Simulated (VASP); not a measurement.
# Ti7Cu5Ni4Ag4 in VASP: a series of runs

Ti7Cu5Ni4Ag4 is run at these levels: PBE; tasks: molecular dynamics, single point.

Program: VASP 6.6.1. These are calculated values, not measurements. Logs are shortened: lines on timing, memory, paths and dates and some standing lists are left out, and cuts for length are marked.

### 1 The cell of the first run

The cell holds a disordered packing, 20 atoms: a = 6.721 Å, b = 6.670 Å, c = 6.500 Å, α = 86.41°, β = 87.69°, γ = 88.07°.

### 2 Molecular dynamics, PBE

INCAR

```
SYSTEM = Ti7Cu5Ni4Ag4
PREC     = Accurate       ! precision mode
ENCUT    = 520            ! plane-wave cutoff, eV
EDIFF    = 1E-5           ! SCF threshold, eV
ISMEAR   = -1             ! smearing method
SIGMA    = 0.05           ! smearing width, eV
LREAL    = Auto         
LASPH    = .TRUE.         ! aspherical terms in the spheres
NELM     = 80             ! most SCF steps
ALGO     = Normal         ! electronic algorithm
ISIF     = 2              ! what is computed and relaxed
LWAVE    = .FALSE.        ! write WAVECAR
LCHARG   = .TRUE.         ! write CHGCAR
GGA      = PE             ! functional
ISYM     = 0            
IBRION   = 0              ! ionic algorithm
NSW      = 40             ! ionic steps
POTIM    = 3.0            ! step
TEBEG    = 300.0        
TEEND    = 300.0        
NELMIN   = 4            
RANDOM_SEED= 53600 0 0    
MDALGO   = 3            
LANGEVIN_GAMMA= 30 30 30 30
```

KPOINTS

```
Automatic mesh
0
Gamma
  1 1 1
  0.25 0.25 0.25
```

POSCAR

```
Ti7Cu5Ni4Ag4
1.0
    6.7185500000      0.1110650000      0.1315620000
    0.1110650000      6.6664200000      0.2049450000
    0.1315620000      0.2049450000      6.4951710000
Ti Cu Ni Ag
7 5 4 4
Direct
    0.6639196687      0.1836311878      0.9711208222
    0.8933081241      0.8821498600      0.8859771355
    0.3557320157      0.8407539053      0.1470553186
    0.0030223988      0.6257676331      0.2155819994
    0.1719375646      0.6494964455      0.8014612390
    0.2245715514      0.1030069862      0.8064381443
    0.8260265273      0.1487624021      0.5476395876
    0.5453173203      0.9254490148      0.6769842210
    0.6827415082      0.4308240479      0.2983122675
    0.4113607908      0.1151247101      0.4093366952
    0.5080697992      0.3432460873      0.6405678562
    0.0142465813      0.1652698723      0.1987060269
    0.9451624794      0.3768842855      0.8702207774
    0.3778076846      0.7058081250      0.4730983960
    0.8676844581      0.6457760664      0.5784185332
    0.0760319733      0.9017636071      0.4797944151
    0.6100296830      0.5880173782      0.8907183650
    0.7222901045      0.8924880777      0.2914232156
    0.3275574552      0.3896773402      0.1161573400
    0.1371867901      0.3781527099      0.5206007660
```

Potentials or basis: VASP PAW PBE potentials, release 64 (Ti_sv, Cu, Ni, Ag).

Run with:

```bash
> cat potpaw_PBE.64/Ti_sv/POTCAR potpaw_PBE.64/Cu/POTCAR potpaw_PBE.64/Ni/POTCAR potpaw_PBE.64/Ag/POTCAR > POTCAR
> mpirun -np 1 vasp_std > vasp.out
```

OUTCAR:

```text
SYSTEM = Ti7Cu5Ni4Ag4
   PREC = Accurate
   ENCUT = 520
   EDIFF = 1E-5
   ISMEAR = -1
   LREAL = Auto
   LASPH = .TRUE.
   NELM = 80
   ISIF = 2
   GGA = PE
   ISYM = 0
   IBRION = 0
   NSW = 40
   POTIM = 3.0
   TEBEG = 300.0
   NELMIN = 4

 ion  position               nearest neighbor table
   1  0.664  0.184  0.971-  13 2.37   2 2.57  11 2.58  17 2.73  19 2.77   9 2.78  18 2.79   8 2.81
                            12 2.83
   2  0.893  0.882  0.886-   5 2.46   1 2.57  15 2.64   6 2.73   8 2.75   4 2.76  17 2.78   7 2.78
                            18 2.84  16 2.86
   3  0.356  0.841  0.147-  14 2.26  10 2.62  18 2.71   4 2.82  16 2.85   6 2.88  17 2.91  19 3.04
[... 13 lines left out ...]
  10  0.411  0.115  0.409-   8 2.28  11 2.33  20 2.61  19 2.62   3 2.62  18 2.64  16 2.71  14 2.75
                             6 2.82
  11  0.508  0.343  0.641-  10 2.33  17 2.51   9 2.52   7 2.53   1 2.58  20 2.64   6 2.68  14 2.72
                             8 2.79
  12  0.014  0.165  0.199-  16 2.49  13 2.53   7 2.55  19 2.64  18 2.74  20 2.77   1 2.83
  13  0.945  0.377  0.870-   1 2.37   5 2.42  12 2.53  20 2.57  15 2.58   6 2.61  17 2.62   7 2.82
                             4 2.92  19 3.09
  14  0.378  0.706  0.473-   3 2.26   8 2.38  16 2.38   5 2.51  11 2.72  10 2.75  20 2.76  18 2.85
                            17 3.23  19 3.27
  15  0.868  0.646  0.578-  16 2.29   4 2.50  20 2.53   5 2.56  13 2.58  18 2.61  17 2.63   2 2.64
                             9 2.75   8 2.89
  16  0.076  0.902  0.480-  15 2.29   7 2.36  14 2.38  12 2.49   4 2.67   5 2.69  10 2.71  18 2.72
                             6 2.81   3 2.85   2 2.86  20 3.25
  17  0.610  0.588  0.891-  11 2.51   8 2.60  13 2.62  15 2.63  19 2.68   1 2.73   2 2.78   9 2.84
                             3 2.91   5 3.03  14 3.23  18 3.52
  18  0.722  0.892  0.291-   7 2.59   4 2.60  15 2.61  10 2.64   3 2.71  16 2.72  12 2.74   8 2.75
                             1 2.79   2 2.84  14 2.85   9 3.10  17 3.52
  19  0.328  0.390  0.116-  10 2.62  12 2.64  17 2.68   4 2.73   9 2.74   1 2.77   5 2.81  20 2.87
                             6 2.98   3 3.04  13 3.09  14 3.27
  20  0.137  0.378  0.521-  15 2.53  13 2.57   6 2.60  10 2.61   7 2.63  11 2.64   4 2.67   5 2.67
                            14 2.76  12 2.77  19 2.87  16 3.25

IMPORTANT INFORMATION: All symmetrisations will be switched off!
NOSYMM: (Re-)initialisation of all symmetry stuff for point group C_1.

----------------------------------------------------------------------------------------

                                     Primitive cell

  volume of cell :     290.4384

  direct lattice vectors                    reciprocal lattice vectors
     6.718550000  0.111065000  0.131562000     0.148938762 -0.002390948 -0.002941365
     0.111065000  6.666420000  0.204945000    -0.002390948  0.150189586 -0.004690569
     0.131562000  0.204945000  6.495171000    -0.002941365 -0.004690569  0.154168117

  length of vectors
     6.720755768  6.670494247  6.499735174     0.148986990  0.150281835  0.154267499

  position of ions in fractional coordinates (direct lattice)
     0.663919669  0.183631188  0.971120822
     0.893308124  0.882149860  0.885977135
     0.355732016  0.840753905  0.147055319
     0.003022399  0.625767633  0.215581999
     0.171937565  0.649496445  0.801461239
     0.224571551  0.103006986  0.806438144
[... 12 lines left out ...]
     0.327557455  0.389677340  0.116157340
     0.137186790  0.378152710  0.520600766

  ion indices of the primitive-cell ions
   primitive index   ion index
                 1           1
                 2           2
                 3           3
                 4           4
                 5           5
                 6           6
[... 12 lines left out ...]
                19          19
                20          20

----------------------------------------------------------------------------------------

 KPOINTS: Automatic mesh

Automatic generation of k-mesh.
 Grid dimensions read from file:
 generate k-points for:    1    1    1

 Generating k-lattice:

  Cartesian coordinates                     Fractional coordinates (reciprocal lattice)
     0.148938762 -0.002390948 -0.002941365     1.000000000  0.000000000  0.000000000
    -0.002390948  0.150189586 -0.004690569    -0.000000000  1.000000000 -0.000000000
    -0.002941365 -0.004690569  0.154168117     0.000000000  0.000000000  1.000000000

  Length of vectors
     0.148986990  0.150281835  0.154267499

  Shift w.r.t. Gamma in fractional coordinates (k-lattice)
     0.250000000  0.250000000  0.250000000

 Subroutine IBZKPT returns following result:
 ===========================================

 Found      1 irreducible k-points:

 Following reciprocal coordinates:
            Coordinates               Weight
  0.250000  0.250000  0.250000      2.000000
   k-points           NKPTS =      1   k-points in BZ     NKDIM =      1   number of bands    NBANDS=    133
   number of dos      NEDOS =    301   number of ions     NIONS =     20
   total plane-waves  NPLWV = 120000
   dimension x,y,z NGX =    50 NGY =   50 NGZ =   48
   dimension x,y,z NGXF=   100 NGYF=  100 NGZF=   96
   ions per type =               7   5   4   4
   NGX,Y,Z   is equivalent  to a cutoff of  12.37, 12.46, 12.28 a.u.
   NGXF,Y,Z  is equivalent  to a cutoff of  24.74, 24.92, 24.55 a.u.
 SYSTEM =  Ti7Cu5Ni4Ag4
   PREC   = accura    normal or accurate (medium, high low for compatibility)
   ISTART =      0    job   : 0-new  1-cont  2-samecut
   ICHARG =      2    charge: 1-file 2-atom 10-const
   ISPIN  =      1    spin polarized calculation?
   LNONCOLLINEAR =      F non collinear calculations
   LSORBIT =      F    spin-orbit coupling
   LASPH  =      T    aspherical Exc in radial PAW
   ENCUT  =  520.0 eV  38.22 Ry    6.18 a.u.  12.50 12.40 12.09*2*pi/ulx,y,z
   NELM   =     80;   NELMIN=  4; NELMDL= -5     # of ELM steps
   EDIFF  = 0.1E-04   stopping-criterion for ELM
   LREAL  =      T    real-space projection
   EDIFFG = 0.1E-03   stopping-criterion for IOM
   NSW    =     40    number of steps for IOM
   IBRION =      0    ionic relax: 0-MD 1-quasi-New 2-CG
   NFREE  =      0    steps in history (QN), initial steepest desc. (CG)
   ISIF   =      2    stress and relaxation
   ISYM   =      0    0-nonsym 1-usesym 2-fastsym
   POTIM  = 3.0000    time-step for ionic-motion
   TEBEG  =  300.0;   TEEND  = 300.0 temperature during run
   PSTRESS=    0.0 pullay stress
   NELECT =     223.0000    total number of electrons
   NUPDOWN=      -1.0000    fix difference up-down
   EMIN   =  10.00;   EMAX   =-10.00  energy-range for DOS
   EFERMI =   0.00;   METHOD = LEGACY
   ISMEAR =    -1;   SIGMA  =   0.05  broadening in eV -4-tet -1-fermi 0-gaus
   EFERMI_NEDOS =   21; number of points for ismear=-14 and -15
   IALGO  =     38    algorithm
   IMIX   =      4    mixing-type and parameters
     AMIX     =   0.40;   BMIX     =  1.00
     AMIX_MAG =   1.60;   BMIX_MAG =  1.00
  volume/ion in A,a.u.               =      14.52        98.00
  Fermi-wavevector in a.u.,A,eV,Ry     =   1.499081  2.832852 30.575610  2.247244
  Thomas-Fermi vector in A             =   2.610757
   LORBIT       =      0    0 simple, 1 ext, 2 COOP (PROOUT), +10 PAW based schemes
   GGA     = PE    functional components
   LHFCALC =     F    Hartree Fock is set to
   AEXX    =    0.0000 exact exchange contribution
   IVDW    =     0    specifies the selected vdW correction
   LEPSILON=     F    determine dielectric tensor
   LRPA    =     F    only Hartree local field effects (RPA)
 molecular dynamics for ions
 non-spin polarized calculation
  energy-cutoff  :      520.00
  volume of cell :      290.44
 maximum number of plane-waves:      7823
 NGX is ok and might be reduce to    50
   NGX = 25   NGY = 25   NGZ = 25

--------------------------------------- Ionic step        1  -------------------------------------------

 number of electron     222.9999983 magnetization

 Free energy of the ion-electron system (eV)
  ---------------------------------------------------
  ext. energy  EPLUGINS =         0.00000000
  ---------------------------------------------------
  free energy    TOTEN  =      -104.38882869 eV

  energy without entropy =     -104.22164497  energy(sigma->0) =     -104.30523683

------------------------ aborting loop because EDIFF is reached ----------------------------------------

  FORCE on cell =-STRESS in cart. coord.  units (eV):
  Direction    XX          YY          ZZ          XY          YZ          ZX
  --------------------------------------------------------------------------------------
  -------------------------------------------------------------------------------------
  Total        8.8172331      9.4747674      9.5079782     -0.3493641     -2.0456702      1.4968538
  in kB       48.6394744     52.2667031     52.4499075     -1.9272355    -11.2847557      8.2572595
  external PRESSURE =      51.1186950 kB  Pullay stress =       0.0000000 kB
[... 169 lines left out ...]
  ENERGY OF THE ELECTRON-ION-THERMOSTAT SYSTEM (eV)
  ---------------------------------------------------
% ion-electron   TOTEN  =      -104.388218  see above
  kinetic energy EKIN   =         0.638252
  kin. lattice  EKIN_LAT=         0.000000  (temperature  246.89 K)
  nose potential ES     =         0.000000
  nose kinetic   EPS    =         0.000000
  ---------------------------------------------------
  total energy   ETOTAL =      -103.749966 eV

[... ionic steps 4 to 37 ...]

--------------------------------------- Ionic step       38  -------------------------------------------

 number of electron     223.0000005 magnetization

------------------------ aborting loop because EDIFF is reached ----------------------------------------
[... 123 lines left out ...]
--------------------------------------- Ionic step       40  -------------------------------------------

 number of electron     222.9999997 magnetization

 Free energy of the ion-electron system (eV)
  ---------------------------------------------------
  ext. energy  EPLUGINS =         0.00000000
  ---------------------------------------------------
  free energy    TOTEN  =      -105.29445812 eV

  energy without entropy =     -105.11744851  energy(sigma->0) =     -105.20595331

 E-fermi :   8.5639     XC(G=0): -12.2088

 val. band max:        8.4588045146   @ k =   0.2500   0.2500   0.2500
 cond. band min:       8.5796981317   @ k =   0.2500   0.2500   0.2500
 fundamental gap:      0.1208936171
 Fermi energy:         8.5639172864

 k-point     1 :       0.2500    0.2500    0.2500
  band No.  band energies     occupation
      1     -48.6530      2.00000
      2     -48.5117      2.00000
      3     -48.4699      2.00000
      4     -48.4523      2.00000
      5     -48.3336      2.00000
      6     -48.2955      2.00000
[... 115 lines left out ...]
    122       9.6055      0.00000
    123       9.7209      0.00000
 [bands above 123 left out]

------------------------ aborting loop because EDIFF is reached ----------------------------------------

  FORCE on cell =-STRESS in cart. coord.  units (eV):
  Direction    XX          YY          ZZ          XY          YZ          ZX
  --------------------------------------------------------------------------------------
  -------------------------------------------------------------------------------------
  Total        4.5441766      2.3106298      8.0629294     -1.8863594     -4.6210477      0.5158214
  in kB       25.0675419     12.7463815     44.4784261    -10.4059325    -25.4915944      2.8454827
  external PRESSURE =      27.4307832 kB  Pullay stress =       0.0000000 kB
[... 41 lines left out ...]
  ENERGY OF THE ELECTRON-ION-THERMOSTAT SYSTEM (eV)
  ---------------------------------------------------
% ion-electron   TOTEN  =      -105.294458  see above
  kinetic energy EKIN   =         0.604607
  kin. lattice  EKIN_LAT=         0.000000  (temperature  233.87 K)
  nose potential ES     =         0.000000
  nose kinetic   EPS    =         0.000000
  ---------------------------------------------------
  total energy   ETOTAL =      -104.689851 eV
```

Wall time 1.8 h (1 thread of Intel Xeon 8259CL, shared host); peak memory 0.44 GiB.

Step by step:
```tsv
step	potential energy change (eV)	largest force (eV/Å)	pressure (GPa)	volume (Å³)	temperature (K)
1	0.0000	1.6535	5.11	290.44	269
2	0.0087	1.6811	5.13	290.44	246
3	0.0006	1.6899	5.20	290.44	247
4	-0.0177	1.6984	5.10	290.44	252
5	-0.0453	1.6727	5.18	290.44	255
6	-0.1021	1.5759	4.99	290.44	278
7	-0.1725	1.5010	4.82	290.44	301
8	-0.2560	1.4413	4.71	290.44	307
9	-0.3414	1.3583	4.69	290.44	297
10	-0.4171	1.2356	4.39	290.44	310
11	-0.4949	1.1666	4.30	290.44	348
12	-0.5676	1.1237	4.11	290.44	361
13	-0.6206	1.0662	3.95	290.44	330
14	-0.6664	1.0664	3.84	290.44	346
15	-0.6962	1.0439	3.74	290.44	369
16	-0.7337	1.0610	3.60	290.44	363
17	-0.7610	1.0797	3.54	290.44	336
18	-0.7840	1.0738	3.42	290.44	319
19	-0.7839	1.0647	3.36	290.44	325
20	-0.7759	1.0601	3.32	290.44	307
21	-0.7758	1.0721	3.26	290.44	318
22	-0.7694	1.0851	3.23	290.44	319
23	-0.7708	1.0717	3.19	290.44	294
24	-0.7784	1.0753	3.15	290.44	274
25	-0.7831	1.2059	3.16	290.44	263
26	-0.7809	1.2957	3.14	290.44	273
27	-0.7647	1.3679	3.14	290.44	271
28	-0.7632	1.3534	3.12	290.44	267
29	-0.7730	1.2425	3.06	290.44	282
30	-0.7922	1.1025	2.98	290.44	281
31	-0.8312	1.1311	3.00	290.44	289
32	-0.8650	1.2312	2.85	290.44	316
33	-0.8836	1.3320	2.83	290.44	332
34	-0.8949	1.4157	2.81	290.44	330
35	-0.9062	1.4903	2.82	290.44	329
36	-0.9125	1.5323	2.76	290.44	327
37	-0.9211	1.5597	2.75	290.44	308
38	-0.9178	1.5949	2.84	290.44	277
39	-0.9138	1.5988	2.76	290.44	257
40	-0.9056	1.5646	2.74	290.44	234
```

Caveat: the k points lie up to 0.97 Å⁻¹ apart, too coarse for converged energies, forces and pressures. Spin polarisation is off, so any magnetic state and its effect on volume and gap are missing.

(Part 1 of 2 ends here.)
